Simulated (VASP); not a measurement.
Calculation: PBEsol GGA, VASP's PBE PAW potentials (set 64) (plane waves; VASP).

VASP ran on this input.

### POSCAR
```
PtTe2
1.0
  1.9546626453  -3.3855732725   0.0000000000
  1.9546626453   3.3855732725   0.0000000000
  0.0000000000   0.0000000000   4.6239685767
Te Pt
2 1
Cartesian
  1.9546626453   1.1285266812   1.3102463718
  1.9546626453  -1.1285266812   3.3137222049
  0.0000000000   0.0000000000   0.0000000000
```

**INCAR**
```
# general
SYSTEM   =  PtTe2
PREC     =  Accurate
ENCUT    =  500   # plane-wave cut-off (eV)
LREAL    =  .FALSE.
LASPH    =  .TRUE.

# electronic loop
EDIFF    =  1E-6
NELM     =  100   # most electronic steps
ALGO     =  Normal
LMAXMIX  =  6

# smearing
ISMEAR   =  1   # Methfessel-Paxton
SIGMA    =  0.1   # width (eV)

# functional
GGA      =  PS   # PBEsol

# ions
IBRION   =  2   # conjugate gradients
NSW      =  40   # most ionic steps
ISIF     =  3   # ions, shape and volume
EDIFFG   =  -0.02   # ionic stop
PSTRESS  =  200   # kbar

# output
LWAVE    =  .FALSE.
LCHARG   =  .FALSE.
```

**KPOINTS**
```
Regular mesh
0
gamma
9 9 7
```

POTCAR, in this order: Te Pt (PBE.64 set). Program: vasp_std.

What VASP printed:

OSZICAR:
```
       N       E                     dE             d eps       ncg     rms          rms(c)
DAV:   1     0.108303104536E+03    0.10830E+03   -0.95472E+03  2110   0.123E+03
DAV:   2    -0.109427348720E+02   -0.11925E+03   -0.11644E+03  2567   0.226E+02
DAV:   3    -0.150860493758E+02   -0.41433E+01   -0.41213E+01  2595   0.441E+01
DAV:   4    -0.151303142900E+02   -0.44265E-01   -0.44254E-01  2485   0.505E+00
DAV:   5    -0.151311552260E+02   -0.84094E-03   -0.84091E-03  2602   0.659E-01    0.176E+01
DAV:   6    -0.148046865531E+02    0.32647E+00   -0.22863E+00  2168   0.140E+01    0.114E+01
DAV:   7    -0.147188750719E+02    0.85811E-01   -0.58187E-01  2126   0.777E+00    0.425E+00
DAV:   8    -0.146855401607E+02    0.33335E-01   -0.75509E-02  2259   0.267E+00    0.933E-01
DAV:   9    -0.146843383040E+02    0.12019E-02   -0.92878E-03  2490   0.815E-01    0.286E-01
DAV:  10    -0.146843031115E+02    0.35193E-04   -0.78003E-04  2413   0.222E-01    0.885E-02
DAV:  11    -0.146843028982E+02    0.21329E-06   -0.83689E-05  2469   0.779E-02    0.409E-02
DAV:  12    -0.146843011731E+02    0.17251E-05   -0.12246E-05  2343   0.332E-02    0.315E-02
DAV:  13    -0.146842991329E+02    0.20402E-05   -0.42255E-06  2022   0.176E-02    0.729E-03
DAV:  14    -0.146842991356E+02   -0.27001E-08   -0.37413E-07  1119   0.434E-03
   1 F= -.70447397E+01 E0= -.70447953E+01  d E =-.704474E+01
```

File OUTCAR:
```
------------------------ aborting loop because EDIFF is reached ----------------------------------------
  FORCE on cell =-STRESS in cart. coord.  units (eV):
  Direction    XX          YY          ZZ          XY          YZ          ZX
  --------------------------------------------------------------------------------------
  Total        7.6244938      7.6244860      7.6080268      0.0000000     -0.0000000      0.0000000
  in kB      199.6055889    199.6053836    199.1744917      0.0000000     -0.0000000      0.0000000
  external PRESSURE =      -0.5381786 kB  Pullay stress =     200.0000000 kB
  volume of cell :       61.20
      direct lattice vectors                 reciprocal lattice vectors
     1.954662645 -3.385573272  0.000000000     0.255798616 -0.147685476  0.000000000
     1.954662645  3.385573272  0.000000000     0.255798616  0.147685476  0.000000000
     0.000000000  0.000000000  4.623968577     0.000000000  0.000000000  0.216264445
  FREE ENERGIE OF THE ION-ELECTRON SYSTEM (eV)
  ---------------------------------------------------
  free  energy   TOTEN  =       -14.6842991356 eV

  energy  without entropy=      -14.6844659564  energy(sigma->0) =      -14.68435474
  enthalpy is  TOTEN    =        -7.0447397023 eV   P V=        7.6395594333

 reached required accuracy - stopping structural energy minimisation
```
(Selected blocks of OUTCAR.)

File OUTCAR:
```
 val. band max:       11.4064585689   @ k =   0.4444   0.1111   0.0000

 cond. band min:      11.4276628517   @ k =   0.4444   0.0000   0.4286


 Fermi energy:        11.4089497008

 k-point     1 :       0.0000    0.0000    0.0000
  band No.  band energies     occupation
      1      -4.2629      2.00000
      2       1.0986      2.00000
      3       3.5187      2.00000
      4       4.7633      2.00000
      5       4.7633      2.00000
      6       7.0624      2.00000
      7       7.0624      2.00000
      8       8.3714      2.00000
      9      10.7770      2.00000
     10      10.7771      2.00000
     11      11.6942     -0.00042
     12      11.6942     -0.00042
     13      12.6307     -0.00000
     14      14.1533      0.00000
     15      16.3925      0.00000

 k-point     2 :       0.1111    0.0000    0.0000
  band No.  band energies     occupation
      1      -4.1066      2.00000
      2       0.8901      2.00000
      3       3.6964      2.00000
      4       4.8477      2.00000
      5       4.9951      2.00000
      6       6.9415      2.00000
      7       6.9918      2.00000
      8       8.1290      2.00000
      9       9.6037      2.00000
     10      10.0089      2.00000
     11      11.2062      2.01460
     12      12.5130     -0.00000
     13      13.9846      0.00000
     14      14.1914      0.00000
     15      16.5418      0.00000

 k-point     3 :       0.2222    0.0000    0.0000
  band No.  band energies     occupation
      1      -3.6508      2.00000
      2       0.3940      2.00000
      3       4.2061      2.00000
      4       5.0854      2.00000
      5       5.3480      2.00000
      6       6.4637      2.00000
      7       6.8291      2.00000
      8       7.4687      2.00000
      9       8.7524      2.00000
     10       9.0238      2.00000
     11      10.3205      2.00000
     12      13.5933      0.00000
     13      13.7014      0.00000
     14      15.1525      0.00000
     15      16.5304      0.00000
...
```

Unless said otherwise, spin-orbit coupling is left out, though it shifts the bands of the heavy elements here.

The compound is PtTe2 in the 1T layered structure. It was relaxed first under an external pressure of 20 GPa.
